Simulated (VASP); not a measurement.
Output of a VASP run:

File OUTCAR:
```
 ion  position               nearest neighbor table
   1  0.000  0.000  0.000-   2 2.21   2 2.21   2 2.21   2 2.21   2 2.21   2 2.21
   2  0.500  0.500  0.500-   1 2.21   1 2.21   1 2.21   1 2.21   1 2.21   1 2.21
  LATTYP: Found a face centered cubic cell.
 ALAT       =     4.4106080792
 Subroutine PRICEL returns:
 Original cell was already a primitive cell.
 Subroutine GETGRP returns: Found 48 space group operations
The static configuration has the point symmetry O_h .
The dynamic configuration has the point symmetry O_h .
 Subroutine INISYM returns: Found 48 space group operations
 Subroutine IBZKPT returns following result:
 Found    104 irreducible k-points:

 Following reciprocal coordinates:
            Coordinates               Weight
  0.000000  0.000000  0.000000      1.000000
  0.071429  0.000000  0.000000      8.000000
  0.142857  0.000000  0.000000      8.000000
  0.214286  0.000000  0.000000      8.000000
  0.285714  0.000000  0.000000      8.000000
  0.357143  0.000000  0.000000      8.000000
  0.428571  0.000000  0.000000      8.000000
  0.500000  0.000000  0.000000      4.000000
  0.071429  0.071429  0.000000      6.000000
  0.142857  0.071429  0.000000     24.000000
  0.214286  0.071429  0.000000     24.000000
  0.285714  0.071429  0.000000     24.000000
  0.357143  0.071429  0.000000     24.000000
  0.428571  0.071429  0.000000     24.000000
  0.500000  0.071429  0.000000     24.000000
 -0.428571  0.071429  0.000000     24.000000
 -0.357143  0.071429  0.000000     24.000000
 -0.285714  0.071429  0.000000     24.000000
 -0.214286  0.071429  0.000000     24.000000
 -0.142857  0.071429  0.000000     24.000000
 -0.071429  0.071429  0.000000     12.000000
  0.142857  0.142857  0.000000      6.000000
  0.214286  0.142857  0.000000     24.000000
  0.285714  0.142857  0.000000     24.000000
  0.357143  0.142857  0.000000     24.000000
  0.428571  0.142857  0.000000     24.000000
  0.500000  0.142857  0.000000     24.000000
 -0.428571  0.142857  0.000000     24.000000
 -0.357143  0.142857  0.000000     24.000000
 -0.285714  0.142857  0.000000     24.000000
 -0.214286  0.142857  0.000000     24.000000
 -0.142857  0.142857  0.000000     12.000000
  0.214286  0.214286  0.000000      6.000000
  0.285714  0.214286  0.000000     24.000000
  0.357143  0.214286  0.000000     24.000000
  0.428571  0.214286  0.000000     24.000000
  0.500000  0.214286  0.000000     24.000000
 -0.428571  0.214286  0.000000     24.000000
 -0.357143  0.214286  0.000000     24.000000
 -0.285714  0.214286  0.000000     24.000000
   k-points           NKPTS =    104   k-points in BZ     NKDIM =    104   number of bands    NBANDS=     13
   number of dos      NEDOS =    301   number of ions     NIONS =      2
   total plane-waves  NPLWV =  13824
   dimension x,y,z NGX =    24 NGY =   24 NGZ =   24
   dimension x,y,z NGXF=    48 NGYF=   48 NGZF=   48
   ions per type =               1   1
   PREC   = accura    normal or accurate (medium, high low for compatibility)
   ISTART =      0    job   : 0-new  1-cont  2-samecut
   ICHARG =      2    charge: 1-file 2-atom 10-const
   ISPIN  =      1    spin polarized calculation?
   LNONCOLLINEAR =      F non collinear calculations
   LSORBIT =      F    spin-orbit coupling
   INIWAV =      1    electr: 0-lowe 1-rand  2-diag
   ENCUT  =  520.0 eV  38.22 Ry    6.18 a.u.   5.80  5.80  5.80*2*pi/ulx,y,z
   NELM   =    100;   NELMIN=  2; NELMDL= -5     # of ELM steps
   EDIFF  = 0.1E-06   stopping-criterion for ELM
   LREAL  =      F    real-space projection
   NLSPLINE    = F    spline interpolate recip. space projectors
   LMAXMIX     =    4 max onsite mixed and CHGCAR
   VOSKOWN=      0    Vosko Wilk Nusair interpolation
   EDIFFG = 0.1E-05   stopping-criterion for IOM
   NSW    =      0    number of steps for IOM
   NBLOCK =      1;   KBLOCK =      1    inner block; outer block
   IBRION =     -1    ionic relax: 0-MD 1-quasi-New 2-CG
...
```

### OSZICAR
```
       N       E                     dE             d eps       ncg     rms          rms(c)
DAV:   1     0.147882290587E+03    0.14788E+03   -0.10710E+04  2712   0.150E+03
DAV:   2    -0.369013991596E+02   -0.18478E+03   -0.17860E+03  3272   0.511E+02
DAV:   3    -0.465918211159E+02   -0.96904E+01   -0.94210E+01  3924   0.995E+01
DAV:   4    -0.471623603112E+02   -0.57054E+00   -0.56911E+00  3944   0.238E+01
DAV:   5    -0.471870996940E+02   -0.24739E-01   -0.24727E-01  4221   0.382E+00    0.139E+01
DAV:   6    -0.354657993332E+02    0.11721E+02   -0.12320E+01  4497   0.459E+01    0.314E+00
DAV:   7    -0.363049852889E+02   -0.83919E+00   -0.57946E-01  3293   0.970E+00    0.211E+00
DAV:   8    -0.360810991598E+02    0.22389E+00   -0.39912E-01  3295   0.705E+00    0.999E-01
DAV:   9    -0.362570873685E+02   -0.17599E+00   -0.11986E-01  2944   0.382E+00    0.807E-01
DAV:  10    -0.362515747239E+02    0.55126E-02   -0.18023E-02  3641   0.121E+00    0.481E-01
DAV:  11    -0.362516301721E+02   -0.55448E-04   -0.13251E-02  3513   0.103E+00    0.140E-01
DAV:  12    -0.362517510247E+02   -0.12085E-03   -0.39362E-03  3812   0.625E-01    0.564E-02
DAV:  13    -0.362518004505E+02   -0.49426E-04   -0.46005E-04  4140   0.192E-01    0.614E-02
DAV:  14    -0.362519502287E+02   -0.14978E-03   -0.70023E-05  3365   0.893E-02    0.351E-02
DAV:  15    -0.362518214667E+02    0.12876E-03   -0.24482E-04  3845   0.150E-01    0.703E-03
DAV:  16    -0.362518391351E+02   -0.17668E-04   -0.24951E-05  4009   0.503E-02    0.934E-03
DAV:  17    -0.362518382702E+02    0.86489E-06   -0.13268E-06  3684   0.116E-02    0.624E-03
DAV:  18    -0.362518390917E+02   -0.82147E-06   -0.64296E-07  3371   0.747E-03    0.171E-03
DAV:  19    -0.362518377806E+02    0.13111E-05   -0.41364E-07  3259   0.592E-03    0.196E-03
DAV:  20    -0.362518390641E+02   -0.12835E-05   -0.13577E-07  1443   0.422E-03    0.282E-03
DAV:  21    -0.362518382048E+02    0.85936E-06   -0.33826E-08  1397   0.303E-03    0.799E-04
DAV:  22    -0.362518382471E+02   -0.42355E-07   -0.11884E-08  1412   0.171E-03
   1 F= -.36251838E+02 E0= -.36251663E+02  d E =-.525561E-03
```

### OUTCAR
```
------------------------ aborting loop because EDIFF is reached ----------------------------------------
  FORCE on cell =-STRESS in cart. coord.  units (eV):
  Direction    XX          YY          ZZ          XY          YZ          ZX
  --------------------------------------------------------------------------------------
  Total        0.0142695      0.0142695      0.0142695      0.0000000     -0.0000000      0.0000000
  in kB        1.0658212      1.0658212      1.0658212      0.0000000     -0.0000000      0.0000000
  external PRESSURE =       1.0658212 kB  Pullay stress =       0.0000000 kB
  volume of cell :       21.45
      direct lattice vectors                 reciprocal lattice vectors
     0.000000000  2.205304040  2.205304040    -0.226726107  0.226726107  0.226726107
     2.205304040  0.000000000  2.205304040     0.226726107 -0.226726107  0.226726107
     2.205304040  2.205304040  0.000000000     0.226726107  0.226726107 -0.226726107
 POSITION                                       TOTAL-FORCE (eV/Angst)
 -----------------------------------------------------------------------------------
      0.00000      0.00000      0.00000        -0.000000     -0.000000     -0.000000
      2.20530      2.20530      2.20530         0.000000      0.000000      0.000000
 -----------------------------------------------------------------------------------
    total drift:                                0.000000     -0.000000     -0.000000
  FREE ENERGIE OF THE ION-ELECTRON SYSTEM (eV)
  ---------------------------------------------------
  free  energy   TOTEN  =       -36.2518382471 eV

  energy  without entropy=      -36.2513126859  energy(sigma->0) =      -36.25166306
```
(Selected blocks of OUTCAR.)

### POSCAR
```
NbN
1
    0.0000000000     2.2053040396     2.2053040396
    2.2053040396     0.0000000000     2.2053040396
    2.2053040396     2.2053040396     0.0000000000
Nb N
1 1
Direct
  0.0000000000   0.0000000000   0.0000000000
  0.5000000000   0.5000000000   0.5000000000
```

### Question
Write an INCAR and KPOINTS that could have produced this output.

### Answer
This is not unique; one that fits is the input of the run itself, r2SCAN meta-GGA, plane waves, VASP's PBE PAW potentials (set 64).

### INCAR
```
# general
SYSTEM =NbN
PREC   =Accurate
ENCUT  =520
LREAL  =.FALSE.
LASPH  =.TRUE.

# electronic loop
EDIFF  =1E-7
NELM   =100
ALGO   =Normal
LMAXMIX=4
LMIXTAU=.TRUE.

# smearing
ISMEAR =1
SIGMA  =0.1

# functional
METAGGA=R2SCAN

# ions
ISIF   =2

# output
LWAVE  =.FALSE.
LCHARG =.FALSE.
```

File KPOINTS:
```
K-points
0
G
14 14 14
0 0 0
```

POTCAR, in this order: Nb_sv N (PBE.64 set). Program: vasp_std.

The compound is NbN in the rock salt structure, the cubic δ form, which competes with hexagonal ones. It was relaxed first. VASP warned that the highest band is occupied, so more bands are needed.
